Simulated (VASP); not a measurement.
Calculation: PBEsol GGA, VASP's PBE PAW potentials (set 64) (plane waves; VASP 6.6.1).

VASP ran on this input.

**INCAR**
```
# general
SYSTEM   =  Au3Pd
PREC     =  Accurate
ENCUT    =  400
LREAL    =  .FALSE.
LASPH    =  .TRUE.
ICHARG   =  11

# electronic loop
EDIFF    =  1E-7
NELM     =  100
ALGO     =  Normal
LMAXMIX  =  6

# smearing
ISMEAR   =  0
SIGMA    =  0.05

# functional
GGA      =  PS

# output
LWAVE    =  .FALSE.
LCHARG   =  .FALSE.
LORBIT   =  11
```

### KPOINTS
```
k-points along high-symmetry lines
12
Line-mode
Reciprocal
  0.000000   0.000000   0.000000 ! GAMMA
  0.000000   0.000000  -0.500000 ! T

  0.000000   0.000000  -0.500000 ! T
 -0.328125   0.328125  -0.500000 ! H_2

 -0.343750   0.328125  -0.187500 ! H_0
  0.000000   0.500000   0.500000 ! L

  0.000000   0.500000   0.500000 ! L
  0.000000   0.000000   0.000000 ! GAMMA

  0.000000   0.000000   0.000000 ! GAMMA
 -0.335938   0.335938   0.000000 ! S_0

 -0.335938   0.328125  -0.343750 ! S_2
 -0.500000   0.000000  -1.000000 ! F

 -0.500000   0.000000  -1.000000 ! F
  0.000000   0.000000   0.000000 ! GAMMA
```

File POSCAR:
```
Au3Pd
1
    0.0000000000     2.0168440606     2.0168440606
    2.0168440606    -0.0000000000     2.0168440606
    8.0424496917     8.0424496917     0.0249265507
Pd Au
1 3
Direct
  0.0000000000   0.0000000000   1.0000000000
  0.0096018137   0.0096018137   0.2427986397
  0.0000000000   0.0000000000   0.5000000000
  0.9903981863   0.9903981863   0.7572013603
```

POTCAR, in this order: Pd Au (PBE.64 set). Program: vasp_std. Read from the step before: CHGCAR.

What VASP printed:

**OSZICAR**
```
       N       E                     dE             d eps       ncg     rms          rms(c)
DAV:   1     0.239516594524E+03    0.23952E+03   -0.19145E+04  4216   0.132E+03
DAV:   2    -0.161725109583E+02   -0.25569E+03   -0.24723E+03  4881   0.318E+02
DAV:   3    -0.218614851233E+02   -0.56890E+01   -0.56111E+01  4526   0.484E+01
DAV:   4    -0.219148308352E+02   -0.53346E-01   -0.53292E-01  4462   0.482E+00
DAV:   5    -0.219156349538E+02   -0.80412E-03   -0.80397E-03  4601   0.616E-01
DAV:   6    -0.219156541620E+02   -0.19208E-04   -0.19208E-04  4463   0.907E-02
DAV:   7    -0.219156547476E+02   -0.58557E-06   -0.58450E-06  4583   0.150E-02
DAV:   8    -0.219156547673E+02   -0.19750E-07   -0.20575E-07  3219   0.258E-03
   1 F= -.21915655E+02 E0= -.21913784E+02  d E =-.374141E-02
```

OUTCAR:
```
 val. band max:        8.9084879870   @ k =   0.0000   0.0000  -0.0455

 cond. band min:       8.9104634624   @ k =  -0.1790   0.1790  -0.5000



 k-point     1 :       0.0000    0.0000    0.0000
  band No.  band energies     occupation
      1      -0.2472      2.00000
      2       1.2881      2.00000
      3       1.7361      2.00000
      4       3.4548      2.00000
      5       4.6416      2.00000
      6       4.7179      2.00000
      7       4.7816      2.00000
      8       4.7816      2.00000
      9       4.8603      2.00000
     10       4.8603      2.00000
     11       5.0490      2.00000
     12       5.0490      2.00000
     13       6.0756      2.00000
     14       6.0756      2.00000
     15       6.2859      2.00000
     16       6.5770      2.00000
     17       6.5770      2.00000
     18       6.7720      2.00000
     19       6.7720      2.00000
     20       7.5269      2.00000
     21       7.5269      2.00000
     22       8.6538      2.00000
     23       8.6538      2.00000
     24       8.9384      0.42391
     25      13.6485      0.00000

 k-point     2 :       0.0000    0.0000   -0.0455
  band No.  band energies     occupation
      1      -0.2442      2.00000
      2       1.2748      2.00000
      3       1.7432      2.00000
      4       3.4526      2.00000
      5       4.6099      2.00000
      6       4.7659      2.00000
      7       4.7820      2.00000
      8       4.7820      2.00000
      9       4.8612      2.00000
     10       4.8612      2.00000
     11       5.0479      2.00000
     12       5.0479      2.00000
     13       6.0761      2.00000
     14       6.0761      2.00000
     15       6.2869      2.00000
     16       6.5626      2.00000
     17       6.5626      2.00000
     18       6.7877      2.00000
     19       6.7877      2.00000
     20       7.5260      2.00000
     21       7.5260      2.00000
     22       8.6527      2.00000
     23       8.6527      2.00000
     24       8.9085      1.03789
...
```

The density is held fixed in this step, so its total energy and stress have no physical meaning. The occupations and the two band edges rest on a Fermi level found from the k-points along these lines alone, not from a full mesh, so they are not those of the bulk metal, and the small distance between the edges is no gap. Unless said otherwise, spin-orbit coupling is left out, though it shifts the bands of the heavy elements here.

The structure was generated: Au3Pd was put into an ordered model structure (R-3m), which need not be its known phase. It was relaxed first. The electron count is odd and the run is not spin-polarised, which forces a metal.
